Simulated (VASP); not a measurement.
# From one sheet to two: 1T-ZrS2 monolayer, part 3 of 9

Aim: relax 1T-ZrS2 monolayer, place its levels against the vacuum, then find how two sheets stack and bind.

VASP 6.6.1, plane waves and PAW; the level of theory is named at each step.

So far. Step 2 (Relaxing the monolayer): The run ended after 5 ionic steps, 0.040 eV below its first step, once forces and stress met EDIFFG = -0.015. Step 3 (A second relaxation): The start already met the threshold, so nothing moved.

### 4. Potential and states of the slab

Level of this step: r2SCAN with rVV10; plane waves and PAW (Zr_sv, S) (VASP).

A static run writes the electrostatic potential without exchange and correlation (LVHAR), which is flat in the vacuum and gives the level to count from. The dipole correction cancels the field that unlike faces would set up across the vacuum.

INCAR reads:

```
SYSTEM = ZrS2
PREC = Normal
ENCUT = 350
EDIFF = 1E-06
NELM = 120
ISMEAR = 0
SIGMA = 0.03
LREAL = .FALSE.
ALGO = Normal
METAGGA = R2SCAN
LUSE_VDW = .TRUE.
IVDW_NL = 2
BPARAM = 11.95
CPARAM = 0.0093
LASPH = .TRUE.
NBANDS = 18
LORBIT = 11
LWAVE = .FALSE.
LCHARG = .TRUE.
IDIPOL = 3
LDIPOL = .TRUE.
DIPOL = 0.5 0.5 0.5
LVHAR = .TRUE.
LVACPOTAV = .TRUE.
NEDOS = 1500
LELF = .TRUE.
```

POSCAR reads:

```
ZrS2
1.0
    3.6739216402      0.0000000000      0.0000000000
   -1.8369608201      3.1817094719      0.0000000000
    0.0000000000      0.0000000000     22.0000000000
Zr S
1 2
Direct
    0.0000000000      0.0000000000      0.5000000000
    0.3333333333      0.6666666667      0.4343828352
    0.6666666667      0.3333333333      0.5656171648
```

KPOINTS reads:

```
Automatic mesh
0
Gamma
9 9 1
0 0 0
```

KPOINTS_OPT reads:

```
Line mode
14
Line-mode
Reciprocal
  0.00000000   0.00000000   0.00000000 GAMMA
  0.50000000   0.00000000   0.00000000 M

  0.50000000   0.00000000   0.00000000 M
  0.33333333   0.33333333   0.00000000 K

  0.33333333   0.33333333   0.00000000 K
  0.00000000   0.00000000   0.00000000 GAMMA
```

PAW data sets: Zr_sv and S (PBE family, release 64).

Launch:

```bash
$ mpirun -np 4 vasp_std
```

Output:

```text
[banner, memory and clock lines left out]
running    4 mpi-ranks, on    1 nodes
 distrk:  each k-point on    4 cores,    1 groups
 distr:  one band on    1 cores,    4 groups

 POSCAR found type information on POSCAR ZrS
 POSCAR found :  2 types and       3 ions
 [... a notice as in an earlier step ...]

 [... a notice as in an earlier step ...]

 LDA part: xc-table for (None), standard interpolation
|                                                                             |
|           W    W    AA    RRRRR   N    N  II  N    N   GGGG   !!!           |
|           W    W   A  A   R    R  NN   N  II  NN   N  G    G  !!!           |
|           W    W  A    A  R    R  N N  N  II  N N  N  G       !!!           |
|           W WW W  AAAAAA  RRRRR   N  N N  II  N  N N  G  GGG   !            |
|           WW  WW  A    A  R   R   N   NN  II  N   NN  G    G                |
|           W    W  A    A  R    R  N    N  II  N    N   GGGG   !!!           |
|                                                                             |
|     The number of bands has been changed from the values supplied in        |
|     The orbitals not found in the WAVECAR file will be initialized with     |
|     random numbers, which is usually adequate. For correlated               |
|     calculations, however, you should redo the groundstate calculation.     |
|     I found NBANDS = 18. Now, NBANDS = 20.                                  |
|                                                                             |

 POSCAR, INCAR and KPOINTS ok, starting setup
 FFT: planning ... GRIDC
 FFT: planning ... GRID_SOFT
 FFT: planning ... GRID
 WAVECAR not read
 entering main loop
       N       E                     dE             d eps       ncg     rms          rms(c)
Total rVV10 correction in eV:      0.6513267    24.9436340
DAV:   1     0.985458605581E+02    0.98546E+02   -0.92808E+03   608   0.681E+02
DAV:   2    -0.377999095399E+02   -0.13635E+03   -0.13442E+03   652   0.188E+02
DAV:   3    -0.531933991167E+02   -0.15393E+02   -0.15315E+02   864   0.527E+01
DAV:   4    -0.536185429453E+02   -0.42514E+00   -0.42163E+00   684   0.903E+00
DAV:   5    -0.536438435149E+02   -0.25301E-01   -0.25283E-01   776   0.173E+00    0.176E+01
Total rVV10 correction in eV:      0.6598163    24.9452843
DAV:   6    -0.434216262768E+02    0.10222E+02   -0.67454E+00   676   0.170E+01    0.802E+00
Total rVV10 correction in eV:      0.6641108    24.9448844
DAV:   7    -0.433973148435E+02    0.24311E-01   -0.77871E-01   636   0.523E+00    0.402E+00
Total rVV10 correction in eV:      0.6660730    24.9448871
DAV:   8    -0.434328886397E+02   -0.35574E-01   -0.16806E-01   724   0.213E+00    0.465E-01
Total rVV10 correction in eV:      0.6680547    24.9447851
DAV:   9    -0.434324472745E+02    0.44137E-03   -0.22389E-02   576   0.793E-01    0.553E-01
Total rVV10 correction in eV:      0.6686890    24.9448166
DAV:  10    -0.434334589472E+02   -0.10117E-02   -0.13785E-03   728   0.206E-01    0.359E-01
Total rVV10 correction in eV:      0.6696761    24.9448136
DAV:  11    -0.434341061577E+02   -0.64721E-03   -0.84299E-04   592   0.195E-01    0.139E-01
Total rVV10 correction in eV:      0.6703941    24.9447728
DAV:  12    -0.434344606422E+02   -0.35448E-03   -0.20623E-04   620   0.899E-02    0.224E-02
Total rVV10 correction in eV:      0.6712858    24.9445391
DAV:  13    -0.434350327306E+02   -0.57209E-03   -0.23670E-04   536   0.709E-02    0.249E-02
Total rVV10 correction in eV:      0.6716513    24.9443812
DAV:  14    -0.434352393870E+02   -0.20666E-03   -0.54551E-05   596   0.411E-02    0.252E-02
Total rVV10 correction in eV:      0.6721736    24.9440265
DAV:  15    -0.434356590665E+02   -0.41968E-03   -0.98761E-05   616   0.562E-02    0.111E-02
Total rVV10 correction in eV:      0.6722506    24.9438804
DAV:  16    -0.434358261652E+02   -0.16710E-03   -0.19421E-05   640   0.280E-02    0.441E-03
Total rVV10 correction in eV:      0.6722563    24.9437354
DAV:  17    -0.434359558461E+02   -0.12968E-03   -0.11752E-05   648   0.167E-02    0.222E-03
Total rVV10 correction in eV:      0.6722285    24.9436638
DAV:  18    -0.434360049619E+02   -0.49116E-04   -0.28199E-06   624   0.875E-03    0.834E-04
Total rVV10 correction in eV:      0.6722188    24.9436451
DAV:  19    -0.434360191403E+02   -0.14178E-04   -0.12011E-06   544   0.748E-03    0.995E-04
Total rVV10 correction in eV:      0.6722174    24.9436473
DAV:  20    -0.434360214006E+02   -0.22602E-05   -0.26221E-07   460   0.462E-03    0.430E-04
Total rVV10 correction in eV:      0.6722171    24.9436499
DAV:  21    -0.434360222816E+02   -0.88103E-06   -0.17951E-07   412   0.373E-03
|                                                                             |
|           W    W    AA    RRRRR   N    N  II  N    N   GGGG   !!!           |
|           W    W   A  A   R    R  NN   N  II  NN   N  G    G  !!!           |
|           W    W  A    A  R    R  N N  N  II  N N  N  G       !!!           |
|           W WW W  AAAAAA  RRRRR   N  N N  II  N  N N  G  GGG   !            |
|           WW  WW  A    A  R   R   N   NN  II  N   NN  G    G                |
|           W    W  A    A  R    R  N    N  II  N    N   GGGG   !!!           |
|                                                                             |
|     Did not find any points to average over, which means that no vacuum     |
|     field-free region was found. Please increase the size of  your cell     |
|     in the dimension of the dipole correction to obtain accurate            |
|     workfunction values.                                                    |
|                                                                             |

Total rVV10 correction in eV:      0.6722155    24.9436510
Total rVV10 correction in eV:      0.6722165    24.9436513
   1 F= -.43436022E+02 E0= -.43436022E+02  d E =-.927947E-14
 Start KPOINTS_OPT (optional k-point list driver)
k-point batch [1-12\42]
       N       E                     dE             ncg
DAV:   1    -0.359168167344E+04   -0.62670E+04      664
DAV:   2    -0.502401457219E+04   -0.14323E+04      692
DAV:   3    -0.518401041213E+04   -0.16000E+03      832
DAV:   4    -0.518720463890E+04   -0.31942E+01      648
DAV:   5    -0.518733903465E+04   -0.13440E+00      736
DAV:   6    -0.518734072596E+04   -0.16913E-02      696
DAV:   7    -0.518734077772E+04   -0.51753E-04      752
DAV:   8    -0.518734077839E+04   -0.67068E-06      644
[...]
k-point batch [37-42\42]
       N       E                     dE             ncg
DAV:   1     0.130228108047E+04   -0.21745E+04      304
DAV:   2     0.479852909075E+03   -0.82243E+03      336
DAV:   3     0.380275434582E+03   -0.99577E+02      400
DAV:   4     0.378304359125E+03   -0.19711E+01      348
DAV:   5     0.378264810958E+03   -0.39548E-01      364
DAV:   6     0.378264355791E+03   -0.45517E-03      340
DAV:   7     0.378264337807E+03   -0.17984E-04      380
DAV:   8     0.378264337599E+03   -0.20817E-06      308
```

Run time: 2.1 min. Hardware: 4 MPI ranks of Intel Xeon Platinum 8259CL at 2.50GHz (Skylake/Cascade Lake), shared host; peak memory 0.73 GiB.

OUTCAR, selected parts (step 4):

```text
The static configuration has the point symmetry D_3d.

 Found     12 irreducible k-points:

   k-points           NKPTS =     12   k-points in BZ     NKDIM =     12   number of bands    NBANDS=     20

   NELECT =      24.0000    total number of electrons

 E-fermi :  -3.7030

 k-point     1 :       0.0000    0.0000    0.0000
  band No.  band energies     occupation
    ...
      8      -6.5778      2.00000
      9      -6.5778      2.00000
     10      -4.6631      2.00000
     11      -3.8516      2.00000
     12      -3.8515      2.00000
     13      -1.8280      0.00000
     14      -1.8280      0.00000
     15      -0.8017      0.00000
     16       1.7969      0.00000
     17       1.7969      0.00000
    ...

 k-point     2 :       0.1111    0.0000    0.0000
  band No.  band energies     occupation
    ...
      8      -6.8080      2.00000
      9      -6.5042      2.00000
     10      -4.5940      2.00000
     11      -4.3914      2.00000
     12      -4.1613      2.00000
     13      -1.7476      0.00000
     14      -1.4299      0.00000
     15      -0.6473      0.00000
     16       1.2966      0.00000
     17       1.7097      0.00000
    ...

  Total        0.0244930      0.0244930     -0.0879079     -0.0000000      0.0000000      0.0000000
  in kB        0.1525947      0.1525947     -0.5476779     -0.0000000      0.0000000      0.0000000
  external PRESSURE =      -0.0808295 kB  Pullay stress =       0.0000000 kB

 POSITION                                       TOTAL-FORCE (eV/Angst)
 -----------------------------------------------------------------------------------
      0.00000      0.00000     11.00000         0.000000      0.000000      0.000000
     -0.00000      2.12114      9.55642        -0.000000      0.000000     -0.000645
      1.83696      1.06057     12.44358         0.000000      0.000000      0.000645
 -----------------------------------------------------------------------------------
    total drift:                               -0.000000     -0.000000      0.000000

  FREE ENERGIE OF THE ION-ELECTRON SYSTEM (eV)
  ---------------------------------------------------
  free  energy   TOTEN  =       -43.4360222816 eV

  energy  without entropy=      -43.4360222816  energy(sigma->0) =      -43.43602228

 vacuum level on the upper side and lower side of the slab         2.930         2.930

[... 10 parts as in an earlier step ...]

[... 4 further parts left out ...]
```

Numbers from this step:

- Fermi energy: -3.703 eV
- least gap on mesh and path: 1.514 eV
- least direct gap on mesh and path: 2.024 eV
- vacuum levels: 2.93, 2.93 eV
- ionisation potentials of the upper and lower face: 6.782, 6.782 eV
- electron affinities of the upper and lower face: 5.267, 5.267 eV

Electronic bands along the path, in eV, zero at the valence-band top; v1 is the highest filled band, c1 the lowest empty one:

```
          point     v4     v3     v2     v1    c1    c2    c3    c4
              Γ  -2.73  -0.81   0.00   0.00  2.02  2.02  3.05  5.65
0.46 of the way  -2.49  -2.08  -0.79  -0.38  1.93  3.13  3.59  4.94
              M  -2.48  -2.23  -1.15  -0.97  1.51  3.78  4.10  6.01
0.54 of the way  -2.23  -2.12  -1.86  -1.24  2.27  3.72  3.76  5.46
              K  -3.11  -1.82  -1.82  -1.56  2.77  3.58  3.58  5.71
0.46 of the way  -2.66  -2.00  -1.64  -0.52  2.51  2.79  3.99  4.95
              Γ  -2.73  -0.81   0.00   0.00  2.02  2.02  3.05  5.65
```

Of the projections kept (Zr, S), the largest for each band there; the rest of the weight can lie on other orbitals:

```
point      v4      v3      v2      v1       c1       c2       c3       c4
    Γ  S 0.54  S 0.99  S 0.98  S 0.98  Zr 0.99  Zr 0.99  Zr 0.85  Zr 0.63
    M  S 0.59  S 0.66  S 0.95  S 0.94  Zr 0.83  Zr 1.00  Zr 0.95  Zr 0.72
    K  S 0.77  S 0.75  S 0.75  S 0.92  Zr 0.98  Zr 0.82  Zr 0.82  Zr 0.84
    Γ  S 0.54  S 0.99  S 0.98  S 0.98  Zr 0.99  Zr 0.99  Zr 0.85  Zr 0.63
```

Zero at the Fermi level. The planar average of the electrostatic potential by height:

```
height (Å)  planar average of the electrostatic potential (eV)
         0                                                6.63
         1                                                6.63
         2                                                6.63
         3                                                6.63
         4                                                6.63
         5                                                6.63
         6                                                6.63
         7                                                6.62
         8                                                6.36
         9                                              -0.596
        10                                               -7.22
        11                                               -13.6
        12                                               -7.22
        13                                              -0.596
        14                                                6.36
        15                                                6.62
        16                                                6.63
        17                                                6.63
        18                                                6.63
        19                                                6.63
        20                                                6.63
        21                                                6.63
```

Density of states in the PAW spheres, an atom over height of the layer and energy from the Fermi level.

Values in states/eV, 22 rows by 3 columns, each cell a mean:
```
0.00 0.00 0.00
0.03 0.00 0.03
0.27 0.03 0.27
0.68 0.14 0.68
0.78 0.18 0.78
0.60 0.25 0.60
0.48 0.32 0.48
1.01 0.83 1.01
0.68 0.76 0.68
0.72 0.60 0.72
0.62 0.56 0.62
0.32 0.28 0.32
0.11 0.10 0.11
0.00 0.00 0.00
0.00 0.00 0.00
0.00 0.00 0.00
0.00 0.00 0.00
0.00 0.00 0.00
0.00 0.00 0.00
0.00 0.00 0.00
0.00 0.00 0.00
0.00 0.00 0.00
```
Columns: height of the layer (Å) from 9.6 to 12.4; rows upwards: energy from the Fermi level (eV) from -7.9 to 0.5.

ELF in the ca plane at fractional y = 0.000, with atoms of Zr within 0.2 Å of it. It is the smooth field of the valence electrons, not physical close to the nuclei.

Ten even steps from '0' (0.00) to '9' (0.80), each cell a mean:
```
00000000000000000000018999820000000000000000
00000000000000000123314898412321000000000000
00000000000000001357752232257753100000000000
00000000000000013689996212589986310000000000
00000000000000024799998424899997420000000000
00000000000000014689997313799987410000000000
00000000000000002478873111378874200000000000
00000000000000000135532576324531000000000000
00000000000000000011116999711110000000000000
00000000000000000000018989920000000000000000
```
Columns run along c (16.0 Å, from fractional 0.10 to 0.83 of the cell), rows up along a (3.7 Å). Atoms in or near the plane, at fractional coordinates: Zr at (0.50, 0.00).

Valence density in the ca plane at fractional y = 0.000, with atoms of Zr within 0.2 Å of it. It is the smooth field of the valence electrons, not physical close to the nuclei.

Ten steps, logarithmic in the rise over the least value, from '0' (0.0 e/Å³) to '9' (5.4 e/Å³), each cell a mean:
```
00000000000000000001237999732100000000000000
00000000000000000012235787532110000000000000
00000000000000000122334454433211000000000000
00000000000000000123443333344321000000000000
00000000000000000134443323344421000000000000
00000000000000000123443323344321000000000000
00000000000000000123333333333321000000000000
00000000000000000012334666432210000000000000
00000000000000000011236898632110000000000000
00000000000000000001247999741100000000000000
```
Columns run along c (16.0 Å, from fractional 0.10 to 0.83 of the cell), rows up along a (3.7 Å). Atoms in or near the plane, at fractional coordinates: Zr at (0.50, 0.00).

The map of layer states is cut here 0.5 eV above the Fermi level, so it leaves out the states above that.

The vacuum level lies 6.78 eV above the highest filled level at the upper face; both faces agree, as the slab has next to no dipole.

The program found no field-free point at its default tolerance, but its printed level agrees with the flat part of the planar average.

(Part 3 of 9 ends here.)

[Lines on the potential files, build, host, timing and source positions are cut from VASP's logs without a mark.]

[Logs are printed without paths, hosts, clocks, repeated set-up lines and the standing remarks that a program may print on its own settings, such as how far it seeks lower states.]

[Hosts, paths, dates, database ids (printed as entryN), source tags and the programs' standing remarks are cut or masked in the printed files.]

[Runs that stopped without an error message from VASP are left out.]

[In band tables of VASP the shares of atoms and orbitals are scaled to a sum of 1 inside the atoms' spheres.]
